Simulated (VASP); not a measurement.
Method: SCAN meta-GGA, VASP's PBE PAW potentials (set 64) (plane waves; VASP).

A VASP calculation is set up with these files.

KPOINTS:
```
Regular mesh
0
gamma
  8 8 8
0 0 0
```

**KPOINTS_OPT**
```
k-points along high-symmetry lines
10
Line-mode
Reciprocal
  0.000000   0.000000   0.000000 ! GAMMA
  0.000000   0.500000   0.000000 ! X

  0.000000   0.500000   0.000000 ! X
  0.500000   0.500000   0.000000 ! M

  0.500000   0.500000   0.000000 ! M
  0.000000   0.000000   0.000000 ! GAMMA

  0.000000   0.000000   0.000000 ! GAMMA
  0.500000   0.500000   0.500000 ! R

  0.500000   0.500000   0.500000 ! R
  0.000000   0.500000   0.000000 ! X

  0.500000   0.500000   0.500000 ! R
  0.500000   0.500000   0.000000 ! M
```

### POSCAR
```
TlCl
7.6412820
  0.4999999997   0.0000000000   0.0000000000
  0.0000000000   0.4999999997   0.0000000000
  0.0000000000   0.0000000000   0.4999999997
Tl Cl
1 1
Cartesian
  0.0000000000   0.0000000000   0.0000000000
  0.2499999998   0.2499999998   0.2499999998
```

INCAR:
```
METAGGA = SCAN
PREC = Accurate
LREAL = .FALSE.
LASPH = .TRUE.   # aspherical one-centre terms
ISMEAR = -5
NEDOS = 601   # DOS grid
ISIF = 2   # forces and stress, cell fixed
ENCUT = 520   # plane-wave cut-off (eV)
EDIFF = 1E-7   # SCF stop (eV)
SYSTEM = TlCl
ALGO = Normal
LMIXTAU = .TRUE.
NELM = 100
LMAXMIX = 4   # l cut-off of mixed one-centre charges
LCHARG = .FALSE.
LORBIT = 11   # lm-projected
LWAVE = .FALSE.
```

POTCAR, in this order: Tl_d Cl (PBE.64 set). Program: vasp_std.

The run wrote:

### OSZICAR
```
       N       E                     dE             d eps       ncg     rms          rms(c)
DAV:   1     0.208963619892E+02    0.20896E+02   -0.10437E+04  1020   0.129E+03
DAV:   2    -0.841058352723E+02   -0.10500E+03   -0.10187E+03  1244   0.264E+02
DAV:   3    -0.882107316127E+02   -0.41049E+01   -0.40999E+01  1034   0.477E+01
DAV:   4    -0.882397163092E+02   -0.28985E-01   -0.28983E-01  1202   0.487E+00
DAV:   5    -0.882400733336E+02   -0.35702E-03   -0.35702E-03  1124   0.521E-01    0.343E+00
DAV:   6    -0.817467439893E+02    0.64933E+01   -0.35199E+00   992   0.181E+01    0.366E+00
DAV:   7    -0.823302009319E+02   -0.58346E+00   -0.42461E-01   980   0.613E+00    0.170E+00
DAV:   8    -0.825966502215E+02   -0.26645E+00   -0.36485E-01   980   0.573E+00    0.840E-01
DAV:   9    -0.824181295521E+02    0.17852E+00   -0.17924E-01   980   0.498E+00    0.530E-01
DAV:  10    -0.824270526850E+02   -0.89231E-02   -0.49279E-02  1028   0.254E+00    0.321E-01
DAV:  11    -0.824292079666E+02   -0.21553E-02   -0.17224E-02   992   0.169E+00    0.153E-01
DAV:  12    -0.824294523604E+02   -0.24439E-03   -0.58756E-04  1058   0.177E-01    0.114E-01
DAV:  13    -0.824303081606E+02   -0.85580E-03   -0.13461E-03   980   0.555E-01    0.601E-02
DAV:  14    -0.824300613882E+02    0.24677E-03   -0.63458E-04   980   0.365E-01    0.314E-02
DAV:  15    -0.824300380533E+02    0.23335E-04   -0.44932E-05  1028   0.901E-02    0.256E-02
DAV:  16    -0.824300470973E+02   -0.90440E-05   -0.27916E-06  1070   0.195E-02    0.231E-02
DAV:  17    -0.824300500815E+02   -0.29842E-05   -0.56578E-06   992   0.294E-02    0.180E-02
DAV:  18    -0.824300500638E+02    0.17768E-07   -0.69850E-07  1004   0.116E-02
   1 F= -.82430050E+02 E0= -.82430050E+02  d E =0.000000E+00
       N       E                     dE             ncg
       N       E                     dE             ncg
```

**OUTCAR**
```
------------------------ aborting loop because EDIFF is reached ----------------------------------------
  FORCE on cell =-STRESS in cart. coord.  units (eV):
  Direction    XX          YY          ZZ          XY          YZ          ZX
  --------------------------------------------------------------------------------------
  Total       -0.0102474     -0.0102474     -0.0102474      0.0000000      0.0000000      0.0000000
  in kB       -0.2943840     -0.2943840     -0.2943840      0.0000000      0.0000000      0.0000000
  external PRESSURE =      -0.2943840 kB  Pullay stress =       0.0000000 kB
  volume of cell :       55.77
      direct lattice vectors                 reciprocal lattice vectors
     3.820640998  0.000000000  0.000000000     0.261736185  0.000000000  0.000000000
     0.000000000  3.820640998  0.000000000     0.000000000  0.261736185  0.000000000
     0.000000000  0.000000000  3.820640998     0.000000000  0.000000000  0.261736185
 POSITION                                       TOTAL-FORCE (eV/Angst)
 -----------------------------------------------------------------------------------
      0.00000      0.00000      0.00000         0.000000      0.000000      0.000000
      1.91032      1.91032      1.91032         0.000000      0.000000      0.000000
 -----------------------------------------------------------------------------------
    total drift:                               -0.000000      0.000000      0.000000
  FREE ENERGIE OF THE ION-ELECTRON SYSTEM (eV)
  ---------------------------------------------------
  free  energy   TOTEN  =       -82.4300500638 eV

  energy  without entropy=      -82.4300500638  energy(sigma->0) =      -82.43005006

 total charge

# of ion       s       p       d       tot
------------------------------------------
    1        1.383   0.114   9.654  11.151
    2        1.604   3.529   0.000   5.133
--------------------------------------------------
tot          2.987   3.644   9.654  16.285
```
(Selected blocks of OUTCAR.)

The compound is TlCl in the CsCl type structure. It was relaxed first.
